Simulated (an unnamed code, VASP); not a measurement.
## Cross-check of BC3 between VASP and the unnamed code

Wanted: the spread between two codes on one cell, functional and k mesh. The cell is taken from a series of runs on this material, whose earlier steps may have relaxed, scaled, displaced or heated it; both programs get it as it stands.

Method: plane waves, with VASP 6.6.1 beside it; PBE and r2SCAN, in the unnamed code.

### 1. The starting structure

The cell holds 8 atoms: 2 B and 6 C. Its edges and angles: a = 5.171 Å, b = 5.171 Å, c = 23.200 Å, α = 90.0°, β = 90.0°, γ = 120.0°. Vacuum lies along c.

### 2. VASP: single point, PBE

With cell and atoms fixed, the geometry can't cause a difference; cores, projectors, grids and the points listed under the comparison can.

Lines of VASP's logs that name or quote its potential files are left out.

INCAR reads:

```
SYSTEM = BC3
PREC = Accurate
ENCUT = 520
EDIFF = 1E-06
NELM = 120
ISMEAR = -1
SIGMA = 0.02
LREAL = .FALSE.
ALGO = Normal
GGA = PE
NBANDS = 23
LORBIT = 11
LWAVE = .FALSE.
LCHARG = .FALSE.
ISIF = 2
LDIPOL = .TRUE.
IDIPOL = 3
DIPOL = 0.5 0.5 0.5
LVHAR = .TRUE.
LASPH = .TRUE.
GGA_COMPAT = .FALSE.
EFERMI = MIDGAP
NELMDL = -8
KPAR = 2
```

POSCAR reads:

```
BC3
1.0
    5.1713065328      0.0000000000      0.0000000000
   -2.5856532664      4.4784828281      0.0000000000
    0.0000000000      0.0000000000     23.2000000000
B C
2 6
Direct
    0.3333333334      0.6666666668      0.5000000000
    0.6666666668      0.3333333334      0.5000000000
    0.1586495648      0.3172991294      0.5000000000
    0.3172991294      0.1586495648      0.5000000000
    0.1586495648      0.8413504354      0.5000000000
    0.8413504354      0.1586495648      0.5000000000
    0.6827008708      0.8413504354      0.5000000000
    0.8413504354      0.6827008708      0.5000000000
```

KPOINTS reads:

```
Automatic mesh
0
Gamma
6 6 1
0 0 0
```

PAW data sets: B and C (PBE family, release 64).

On the command line:

```bash
mpirun -np 2 vasp_std
```

Numbers of over 12 decimals in the logs are rounded to 6 here.

Log:

```text
[banner, memory and clock lines left out]
running    2 mpi-ranks, on    1 nodes
 distrk:  each k-point on    1 cores,    2 groups
 distr:  one band on    1 cores,    1 groups

 POSCAR found type information on POSCAR B C
 POSCAR found :  2 types and       8 ions
 LDA part: xc-table for (Slater+PW92), standard interpolation
 POSCAR, INCAR and KPOINTS ok, starting setup
 FFT: planning ... GRIDC
 FFT: planning ... GRID_SOFT
 FFT: planning ... GRID
 WAVECAR not read
 entering main loop
       N       E                     dE             d eps       ncg     rms          rms(c)
DAV:   1     0.224801084948E+03    0.22480E+03   -0.10205E+04   370   0.899E+02
DAV:   2    -0.293261938880E+02   -0.25413E+03   -0.24113E+03   516   0.196E+02
DAV:   3    -0.717749274810E+02   -0.42449E+02   -0.41418E+02   385   0.910E+01
DAV:   4    -0.734278571377E+02   -0.16529E+01   -0.16483E+01   444   0.228E+01
DAV:   5    -0.734657615384E+02   -0.37904E-01   -0.37879E-01   425   0.324E+00
DAV:   6    -0.734672320200E+02   -0.14705E-02   -0.14703E-02   471   0.635E-01
DAV:   7    -0.734672449127E+02   -0.12893E-04   -0.12892E-04   446   0.524E-02
DAV:   8    -0.734672455070E+02   -0.59434E-06   -0.59424E-06   478   0.867E-03    0.131E+01
DAV:   9    -0.689871228140E+02    0.44801E+01   -0.50361E+00   392   0.111E+01    0.739E+00
DAV:  10    -0.673500472939E+02    0.16371E+01   -0.40215E+00   420   0.966E+00    0.215E+00
DAV:  11    -0.672704750908E+02    0.79572E-01   -0.20424E-01   424   0.224E+00    0.588E-01
DAV:  12    -0.672519418512E+02    0.18533E-01   -0.20062E-02   379   0.796E-01    0.180E-01
DAV:  13    -0.672401637090E+02    0.11778E-01   -0.14041E-02   364   0.520E-01    0.120E-01
DAV:  14    -0.672387864354E+02    0.13773E-02   -0.45382E-03   385   0.345E-01    0.591E-02
DAV:  15    -0.672379486913E+02    0.83774E-03   -0.25482E-03   350   0.189E-01    0.381E-02
DAV:  16    -0.672415615842E+02   -0.36129E-02   -0.45341E-04   329   0.960E-02    0.219E-02
DAV:  17    -0.672441416152E+02   -0.25800E-02   -0.26767E-04   373   0.565E-02    0.135E-02
DAV:  18    -0.672455260536E+02   -0.13844E-02   -0.14069E-04   344   0.422E-02    0.794E-03
DAV:  19    -0.672459319714E+02   -0.40592E-03   -0.33296E-05   358   0.218E-02    0.374E-03
DAV:  20    -0.672460876842E+02   -0.15571E-03   -0.70538E-06   295   0.823E-03    0.216E-03
DAV:  21    -0.672461371174E+02   -0.49433E-04   -0.11764E-06   309   0.453E-03    0.539E-04
DAV:  22    -0.672461539738E+02   -0.16856E-04   -0.25453E-07   232   0.205E-03    0.417E-04
DAV:  23    -0.672461578329E+02   -0.38591E-05   -0.57581E-08   231   0.105E-03    0.139E-04
DAV:  24    -0.672461583383E+02   -0.50534E-06   -0.11868E-08   245   0.508E-04
   1 F= -.67246158E+02 E0= -.67246158E+02  d E =-.635856E-08
```

From OUTCAR (step 2):

```text
ion  position               nearest neighbor table
   1  0.333  0.667  0.500-   5 1.56   3 1.56   7 1.56
   2  0.667  0.333  0.500-   6 1.56   8 1.56   4 1.56
   3  0.159  0.317  0.500-   4 1.42   6 1.42   1 1.56
   4  0.317  0.159  0.500-   3 1.42   5 1.42   2 1.56
   5  0.159  0.841  0.500-   4 1.42   8 1.42   1 1.56
   6  0.841  0.159  0.500-   7 1.42   3 1.42   2 1.56
   7  0.683  0.841  0.500-   8 1.42   6 1.42   1 1.56
   8  0.841  0.683  0.500-   7 1.42   5 1.42   2 1.56

  LATTYP: Found a hexagonal cell.
 ALAT       =     5.1713065328
 C/A-ratio  =     4.4862937157

 Subroutine GETGRP returns: Found 24 space group operations
 (whereof 24 operations were pure point group operations)

The static configuration has the point symmetry D_6h.

 Found      7 irreducible k-points:

   k-points           NKPTS =      7   k-points in BZ     NKDIM =      7   number of bands    NBANDS=     23

   dimension x,y,z NGX =    40 NGY =   40 NGZ =  180
   dimension x,y,z NGXF=    80 NGYF=   80 NGZF=  360

   ENCUT  =  520.0 eV  38.22 Ry    6.18 a.u.   9.62  9.62 43.14*2*pi/ulx,y,z

   NELECT =      30.0000    total number of electrons

 k-points in reciprocal lattice and weights: Automatic mesh
   0.00000000  0.00000000  0.00000000       0.028
   0.16666667 -0.00000000  0.00000000       0.167
   0.33333333 -0.00000000  0.00000000       0.167
   0.50000000  0.00000000  0.00000000       0.083
   0.16666667  0.16666667  0.00000000       0.167
   0.33333333  0.16666667  0.00000000       0.333
   0.33333333  0.33333333  0.00000000       0.056

 dipolmoment           0.000000      0.000000      0.000000 electrons x Angstroem

 average (electrostatic) potential at core
       1 -35.1872       2 -35.1872       3 -57.6957       4 -57.6957       5 -57.6957
       6 -57.6957       7 -57.6957       8 -57.6957

 E-fermi :  -4.1026

 k-point     1 :       0.0000    0.0000    0.0000
  band No.  band energies     occupation
    ...
     11      -6.9365      2.00000
     12      -5.0925      2.00000
     13      -5.0925      2.00000
     14      -4.4290      2.00000
     15      -4.4290      2.00000
     16      -2.5750      0.00000
     17      -0.8373      0.00000
     18      -0.8373      0.00000
     19      -0.1977      0.00000
     20       0.2348      0.00000
    ...

 k-point     2 :       0.1667   -0.0000    0.0000
  band No.  band energies     occupation
    ...
     11      -6.9951      2.00000
     12      -5.5609      2.00000
     13      -5.1676      2.00000
     14      -4.9781      2.00000
     15      -4.6896      2.00000
     16      -3.1280      0.00000
     17      -0.6133      0.00000
     18      -0.0687      0.00000
     19       0.4414      0.00000
     20       0.4503      0.00000
    ...

 k-point     3 :       0.3333   -0.0000    0.0000
  band No.  band energies     occupation
    ...
     11      -6.9077      2.00000
     12      -6.5580      2.00000
     13      -6.3555      2.00000
     14      -5.3044      2.00000
     15      -5.2696      2.00000
     16      -3.6138      0.00000
     17      -0.1454      0.00000
     18       0.6035      0.00000
     19       1.0558      0.00000
     20       1.7936      0.00000
    ...

  Total        0.2232391      0.2232391     -0.0388573      0.0000000     -0.0000000      0.0000000
  in kB        0.6656740      0.6656740     -0.1158682      0.0000000     -0.0000000      0.0000000
  external PRESSURE =       0.4051599 kB  Pullay stress =       0.0000000 kB

  energy-cutoff  :      520.00
  volume of cell :      537.30
      direct lattice vectors                 reciprocal lattice vectors
     5.171306533  0.000000000  0.000000000     0.193374729  0.111644952  0.000000000
    -2.585653266  4.478482828  0.000000000     0.000000000  0.223289904  0.000000000
     0.000000000  0.000000000 23.200000000     0.000000000  0.000000000  0.043103448

 POSITION                                       TOTAL-FORCE (eV/Angst)
 -----------------------------------------------------------------------------------
      0.00000      2.98566     11.60000        -0.000000      0.000000     -0.000000
      2.58565      1.49283     11.60000        -0.000000      0.000000     -0.000000
      0.00000      1.42102     11.60000        -0.000000      0.038923      0.000000
      1.23064      0.71051     11.60000         0.033708      0.019461      0.000000
     -1.35501      3.76797     11.60000         0.033708     -0.019461     -0.000000
      3.94067      0.71051     11.60000        -0.033708      0.019461      0.000000
      1.35501      3.76797     11.60000        -0.033708     -0.019461     -0.000000
      2.58565      3.05746     11.60000        -0.000000     -0.038923     -0.000000
 -----------------------------------------------------------------------------------
    total drift:                               -0.000000     -0.000001      0.000000

  FREE ENERGIE OF THE ION-ELECTRON SYSTEM (eV)
  ---------------------------------------------------
  free  energy   TOTEN  =       -67.2461583383 eV

  energy  without entropy=      -67.2461583319  energy(sigma->0) =      -67.24615834

 vacuum level on the upper side and lower side of the slab         1.134         1.134

 total charge
# of ion       s       p       d       tot
------------------------------------------
    1        0.755   1.303   0.000   2.058
    2        0.755   1.303   0.000   2.058
    3        0.874   1.731   0.000   2.605
    4        0.874   1.731   0.000   2.605
    5        0.874   1.731   0.000   2.605
    6        0.874   1.731   0.000   2.605
    7        0.874   1.731   0.000   2.605
    8        0.874   1.731   0.000   2.605
--------------------------------------------------
tot          6.755  12.992   0.000  19.746

[... 3 further parts left out ...]
```

### 3. The unnamed code: single point, PBE

The unnamed code runs on its PAW soft_1 files.

The same cell, functional, mesh and smearing now go to the unnamed code, which takes its cutoff from its data sets.

input.yaml reads:

```yaml
crystal:
  lattice:
    - [5.1713065328, 0.0, 0.0]
    - [-2.5856532664, 4.4784828281, 0.0]
    - [0.0, 0.0, 23.2]
  atoms:
    - { symbol: B, position: [0.3333333333, 0.6666666667, 0.5] }
    - { symbol: B, position: [0.6666666667, 0.3333333333, 0.5] }
    - { symbol: C, position: [0.1586495647, 0.3172991293, 0.5] }
    - { symbol: C, position: [0.3172991293, 0.1586495647, 0.5] }
    - { symbol: C, position: [0.1586495647, 0.8413504353, 0.5] }
    - { symbol: C, position: [0.8413504353, 0.1586495647, 0.5] }
    - { symbol: C, position: [0.6827008707, 0.8413504353, 0.5] }
    - { symbol: C, position: [0.8413504353, 0.6827008707, 0.5] }
  periodic: [true, true, false]
kpoints:
  mp_grid: { grid: [6, 6, 1] }
  band_path:
    path:
      - [0, 0, 0]
      - [0.5, 0, 0]
      - [0.3333333333333, 0.3333333333333, 0]
      - [0, 0, 0]
    npoints: 10
hamiltonian:
  xc: pbe
  pseudopotentials: { kind: paw, paw: { folder: soft_1 } }
scf:
  occupations: { method: fermi_dirac, width: 0.02 }
  n_extra_bands: 6
output:
  eigenvalues: true
  write_density: true
  write_potential: true
  elf: true
  volumetric_format: npy
```

On the command line:

```bash
dft run input.yaml --threads 4 --pin off --max-ram 17510MiB --backend cpu --events-out ev --progress --plain --runs-dir out
```

Log:

```text
scf.n_extra_bands = 6 over 15 filled bands (N_el = 30.0): the run solves 21 bands
Engine: dft, aarch64-unknown-linux-gnu
Pseudopotentials: kind: paw
Pseudopotential: B, paw, valence charge 3, recommended cutoff 420 eV (normal), soft_1/B.paw
Pseudopotential: C, paw, valence charge 4, recommended cutoff 420 eV (normal), soft_1/C.paw
Functional definition: PBE
  parameter kappa = 0.804
  parameter beta = 0.066725
  exchange = pbe_x(kappa = kappa, mu = beta*pi^2/3)
  correlation = pbe_c(beta = beta)
Crystal: 8 atoms, lattice volume = 537.303 Å³
Basis set: ecut = 420 eV, 10475 PW (Γ)
Bands: 21, of which v1, the nominal top of the filled ones, is band 15 counted from 1 (14 counted from 0)
Symmetry: 24 space group operations
Space group: P6/mmm (ITA 191), of the structure as read, at distance tolerance 8.1e-5 Å
k-points: 7 of 36
Non-local potential: B, projectors of the file, l = 0: 2, l = 1: 2, l = 2: 1
Non-local potential: C, projectors of the file, l = 0: 2, l = 1: 2, l = 2: 1
PAW form: soft (Blöchl's): semilocal exchange-correlation on the pseudo side does not see the compensation charge
PAW one-centre angular grid: B, 110 points (default); XC on 64 Gauss nodes
PAW one-centre angular grid: C, 110 points (default); XC on 64 Gauss nodes
Initial density: superposition of atomic densities (neutral atoms: chi_scale 0, normalization atom)
Initial wavefunctions: pseudopotential atomic-orbital guess
Functional: x = pbe(κ = 0.804, μ = 0.219515), c = pbe(β = 0.066725)
SCF iter   1: F=—  HF=-1821.839521 eV  |F-HF|=—  |Δ(HF+E_count)|=         —  Δρ=5.03e-2  dr2=1.38e1  ethr=3.10e-3  ⟨swp⟩=13.0  Hψ=1247  notcnv=0
preconditioner: auto → Resta (q_TF=auto, 1.687 Å⁻¹)  ε∞=1.4  [insulator: Δε(μ)=1.816 eV  Ē_g=13.271 eV  σ=0.020 eV  W_gap=1.00  n_scr=54 (ndim 8)  ℏωp=8.8 eV  f_vac=0.786  D(μ)=0.00/eV (n_scr^D=0)  ε∞_Penn≈1.4  vacuum switching on, ρ_ref=1.3e-2 e/Å³]
SCF iter   2: F=—  HF=-1816.650609 eV  |F-HF|=—  |Δ(HF+E_count)|=    5.19e0  Δρ=2.02e-2  dr2=1.84e0  ethr=3.10e-3  ⟨swp⟩=5.3  Hψ=490  notcnv=0  defer=11
SCF iter   3: F=—  HF=-1816.017323 eV  |F-HF|=—  |Δ(HF+E_count)|=   6.33e-1  Δρ=5.02e-3  dr2=1.96e-1  ethr=3.10e-3  ⟨swp⟩=4.3  Hψ=374  notcnv=0  defer=9
SCF iter   4: F=—  HF=-1815.963012 eV  |F-HF|=—  |Δ(HF+E_count)|=   5.43e-2  Δρ=1.72e-3  dr2=5.94e-3  ethr=6.55e-4  ⟨swp⟩=3.9  Hψ=382  notcnv=0  defer=8
SCF iter   5: F=—  HF=-1815.965042 eV  |F-HF|=—  |Δ(HF+E_count)|=   2.03e-3  Δρ=1.86e-4  dr2=1.31e-4  ethr=1.98e-5  ⟨swp⟩=4.0  Hψ=384  notcnv=0  defer=8
SCF iter   6: F=—  HF=-1815.965081 eV  |F-HF|=—  |Δ(HF+E_count)|=   3.91e-5  Δρ=2.62e-5  dr2=3.43e-6  ethr=4.35e-7  ⟨swp⟩=2.4  Hψ=266  notcnv=0  defer=8
SCF iter   7: F=—  HF=-1815.965034 eV  |F-HF|=—  |Δ(HF+E_count)|=   4.70e-5  Δρ=3.73e-6  dr2=1.20e-7  ethr=1.14e-8  ⟨swp⟩=3.0  Hψ=326  notcnv=0  defer=8
SCF iter   8: F=-1815.965034 eV  HF=-1815.965034 eV  |F-HF|=1.49e-10  |Δ(HF+E_count)|=   2.19e-8  Δρ=7.60e-7  dr2=4.92e-9  ethr=3.33e-10  ⟨swp⟩=20.6  Hψ=1105  notcnv=0
SCF 1 converged in 8 iterations: F = -1815.965034 eV  dr2 = 4.92e-9
  greatest PAW one-centre occupation: 0.677 electrons in one spin orbital (limit 2), on the C atom at site 7 (counted from 0), in its partial waves of l = 0
NSCF: frozen V_eff on 31 k-points
WARN: The output density's exchange-correlation potential varies sharply where the density is thin. Do not read a vacuum level from v_tot or v_xc, or from such a field of the output density. On a cell that repeats whose density bears no net charge and no dipole along the vacuum's axis use v_es (v_loc + v_h of the components); under efield.dipole_correction with no amplitude use v_es + v_field, which holds any externa [...]
SCF converged after 8 iterations
Free energy (F): -1815.965034 eV
Harris-Foulkes:  -1815.965034 eV  (|F-HF|=1.49e-10)
Internal energy: -1815.965034 eV  (E = F + TS)
E sigma→0 (E₀):  -1815.965034 eV
Fermi energy:    -5.237775 eV
--- Per-component energies (eV) ---
  E_band       = -358.061038
  E_kinetic    = 620.720393
  E_local      = -19127.992748  (includes V_loc(G=0)·N_el)
  E_nonlocal   = 159.800965
  E_hartree    = 9230.565405
  E_xc         = -344.527337
  E_vxc        = -420.014290  (∫ρ·V_xc dr)
  E_paw        = -756.480467  (= ΣΔE_a)
  E_vpaw       = -51.702111  (= ΣTr[D̂ρ^β])
  E_aug_tail   = 0.000114  (compensation charges beyond the density's cutoff)
  E_ewald      = 8401.948641
  E_smearing   = -0.000000  (= −TS)
  E_closure    = 0.000000  (closes the sum)
  Σ components = -1815.965034   (vs F -1815.965034, Δ=0.00e0)
--- Band table (eV; the first three rows and the last of 7) ---
  k-point 0: bands = [... 11 lower, -6.2283, -6.2283, -5.5632, -5.5632, -3.7153, -1.9695 (-1.9695°), -1.9695 (-1.9695°), -1.3305 (-1.3305°), ... 2 higher]
  k-point 1: bands = [... 11 lower, -6.6965, -6.3033, -6.1126, -5.8241, -4.2660, -1.7463 (-1.7462°), -1.2035 (-1.2034°), -0.6906 (-0.6912°), ... 2 higher]
  k-point 2: bands = [... 11 lower, -7.6939, -7.4909, -6.4398, -6.4051, -4.7505, -1.2801, -0.5338 (-0.5337°), -0.0763 (-0.0768°), ... 2 higher]
  k-point 6: bands = [... 11 lower, -7.9936, -7.9936, -7.8999, -7.8999, -3.1203, -3.1203, 1.5322 (1.5318°), 1.5593, ... 2 higher]
  ° read free of the cell's end (the report's vacuum.weakly_bound_levels)
```

The job ended after 3.7 s (4 threads of Arm Neoverse V2, shared host; peak memory 0.74 GiB).

Reading the cycles: dr2 is the Hartree energy of the density residual (eV), the measure of convergence; HF is the Harris–Foulkes estimate of the energy, which meets the free energy F at convergence.

### 4. Side by side

Known differences besides the potentials themselves: the unnamed code cuts the interaction across the vacuum, VASP repeats the sheet with a dipole correction (LDIPOL); the cutoff is 420 eV in the unnamed code and 520 eV in VASP. Total energies have different zeros and are not compared.

The two programs side by side:

| quantity | unnamed code | VASP | difference |
| --- | --- | --- | --- |
| gap on the k mesh (eV) | 0.659 | 0.661 | -0.002 |

A gap on the mesh is an upper bound, since the band edges may lie between its points. Where the cell holds vacuum, a pressure given here is an average over it and none of the material.

(Continued in part 2 of 2.)

[Lines on the potential files, build, host, timing and source positions are cut from VASP's logs without a mark.]

[Logs are printed without paths, hosts, clocks, repeated set-up lines and the standing remarks that a program may print on its own settings, such as how far it seeks lower states.]

[Hosts, paths, dates, database ids (printed as entryN), source tags and the programs' standing remarks are cut or masked in the printed files.]

[VASP runs that did not converge can be left out without a line of their own.]
